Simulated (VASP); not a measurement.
Method: PBEsol GGA, VASP's PBE PAW potentials (set 64) (plane waves; VASP).

A VASP calculation is set up with these files.

File KPOINTS:
```
k-points along high-symmetry lines
10
Line-mode
Reciprocal
  0.000000   0.000000   0.000000 ! GAMMA
  0.500000   0.000000   0.000000 ! M

  0.500000   0.000000   0.000000 ! M
  0.333333   0.333333   0.000000 ! K

  0.333333   0.333333   0.000000 ! K
  0.000000   0.000000   0.000000 ! GAMMA

  0.000000   0.000000   0.000000 ! GAMMA
  0.000000   0.000000   0.500000 ! A

  0.000000   0.000000   0.500000 ! A
  0.500000   0.000000   0.500000 ! L

  0.500000   0.000000   0.500000 ! L
  0.333333   0.333333   0.500000 ! H

  0.333333   0.333333   0.500000 ! H
  0.000000   0.000000   0.500000 ! A

  0.500000   0.000000   0.500000 ! L
  0.500000   0.000000   0.000000 ! M

  0.333333   0.333333   0.500000 ! H
  0.333333   0.333333   0.000000 ! K
```

INCAR:
```
LWAVE  =  .False.
SIGMA  =  0.05   ! width (eV)
PREC  =  Accurate
GGA  =  PS   ! PBEsol
ICHARG  =  11
EDIFF  =  1E-7
LORBIT  =  11   ! lm-projected
LMAXMIX  =  4   ! l cut-off of mixed one-centre charges
ENCUT  =  520
NELM  =  100   ! most electronic steps
LCHARG  =  .False.
ALGO  =  Normal
LREAL  =  .False.   ! projection in real space or not
LASPH  =  .True.
SYSTEM  =  Te
ISMEAR  =  0   ! Gaussian
```

**POSCAR**
```
Te
1
    2.1589770223    -3.7394576227    -0.0000000000
    2.1589770223     3.7394576227     0.0000000000
   -0.0000000000    -0.0000000000     5.9576834320
Te
3
Direct
  0.0000000000   0.2842817063   0.6666670000
  0.7157182937   0.7157182937   0.0000000000
  0.2842817063   0.0000000000   0.3333330000
```

POTCAR, in this order: Te (PBE.64 set). Program: vasp_std. Read from the step before: CHGCAR.

Output of the run:

### OSZICAR
```
       N       E                     dE             d eps       ncg     rms          rms(c)
DAV:   1     0.802271825487E+02    0.80227E+02   -0.67489E+03  2340   0.112E+03
DAV:   2    -0.414740150246E+01   -0.84375E+02   -0.81209E+02  3247   0.156E+02
DAV:   3    -0.957826964699E+01   -0.54309E+01   -0.53665E+01  2860   0.450E+01
DAV:   4    -0.967568433684E+01   -0.97415E-01   -0.97284E-01  2804   0.722E+00
DAV:   5    -0.967752620995E+01   -0.18419E-02   -0.18418E-02  2926   0.989E-01
DAV:   6    -0.967760289730E+01   -0.76687E-04   -0.76687E-04  3309   0.155E-01
DAV:   7    -0.967760385104E+01   -0.95374E-06   -0.95340E-06  2891   0.136E-02
DAV:   8    -0.967760389697E+01   -0.45922E-07   -0.46411E-07  2260   0.224E-03
   1 F= -.96776039E+01 E0= -.96762375E+01  d E =-.273272E-02
```

### OUTCAR
```
 val. band max:        6.5681924597   @ k =   0.3333   0.3333   0.5000

 cond. band min:       6.7898198155   @ k =   0.3519   0.2963   0.5000



 k-point     1 :       0.0000    0.0000    0.0000
  band No.  band energies     occupation
      1      -7.3608      2.00000
      2      -3.9716      2.00000
      3      -3.9716      2.00000
      4       3.6092      2.00000
      5       3.9573      2.00000
      6       3.9573      2.00000
      7       4.7750      2.00000
      8       4.7750      2.00000
      9       5.4247      2.00000
     10       7.5529      0.00000
     11       7.5529      0.00000
     12       8.2337      0.00000
     13      11.3527      0.00000

 k-point     2 :       0.0556    0.0000    0.0000
  band No.  band energies     occupation
      1      -7.3359      2.00000
      2      -3.9730      2.00000
      3      -3.9633      2.00000
      4       3.3352      2.00000
      5       3.7306      2.00000
      6       3.8409      2.00000
      7       4.9262      2.00000
      8       5.0771      2.00000
      9       5.5732      2.00000
     10       7.4152      0.00000
     11       7.5207      0.00000
     12       8.1547      0.00000
     13      11.2892      0.00000

 k-point     3 :       0.1111    0.0000    0.0000
  band No.  band energies     occupation
      1      -7.2617      2.00000
      2      -3.9817      2.00000
      3      -3.9387      2.00000
      4       2.7881      2.00000
      5       3.3747      2.00000
      6       3.6222      2.00000
      7       5.1993      2.00000
      8       5.4022      2.00000
      9       5.9546      2.00000
     10       7.1170      0.00000
     11       7.4367      0.00000
     12       8.0058      0.00000
     13      10.9917      0.00000

 k-point     4 :       0.1667    0.0000    0.0000
  band No.  band energies     occupation
      1      -7.1398      2.00000
      2      -4.0100      2.00000
      3      -3.8986      2.00000
      4       2.2576      2.00000
...
```

The density is held fixed in this step, so its total energy and stress have no physical meaning. Unless said otherwise, spin-orbit coupling is left out, though it shifts the bands of the heavy elements here.

The compound is Te in the trig structure. It was relaxed first, which changed the volume by -6 %. At this level and geometry it comes out as a metal along the path, with partly filled states at the Fermi level, so the "val. band max" and "cond. band min" lines don't bound a true gap. Real trigonal tellurium is a narrow-gap semiconductor.
